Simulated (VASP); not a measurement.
```xyz
2
Lattice="3.9751 0.0000 0.0000 0.0000 3.9751 0.0000 0.0000 0.0000 3.9751" Properties=species:S:1:pos:R:3 pbc="T T T"
Tl     0.0000     0.0000     0.0000
Br     1.9876     1.9876     1.9876
```

Computed with SCAN meta-GGA with spin-orbit coupling, VASP's PBE PAW potentials (set 64) (plane waves; VASP). Settings: 400 eV cut-off, 6×6×6 Γ-centred mesh, Gaussian smearing of 0.050 eV, potentials Tl_d Br.

**Question.** Give the energies of bands 13 to 26 at the high-symmetry points, in eV from the valence-band maximum.

**Answer.** 
```csv
band,Γ,X,M,R
13,-4.74,-5.68,-3.88,-2.91
14,-4.74,-5.68,-3.88,-2.91
15,-1.71,-1.05,-3.04,-2.20
16,-1.71,-1.05,-3.04,-2.20
17,-1.16,-0.66,-2.94,-1.83
18,-1.16,-0.66,-2.94,-1.83
19,-1.16,0.00,-0.75,-1.83
20,-1.16,0.00,-0.75,-1.83
21,6.04,2.06,4.53,1.58
22,6.04,2.06,4.53,1.58
23,7.69,5.54,5.46,2.77
24,7.69,5.54,5.46,2.77
25,7.69,6.57,7.74,2.77
26,7.69,6.57,7.74,2.77
```

The gap is indirect, 1.58 eV, from the valence maximum at X to the conduction minimum at R.

The structure comes from a measured TlBr entry (Pm-3m) of the Crystallography Open Database, whose conditions weren't checked. It was relaxed first.
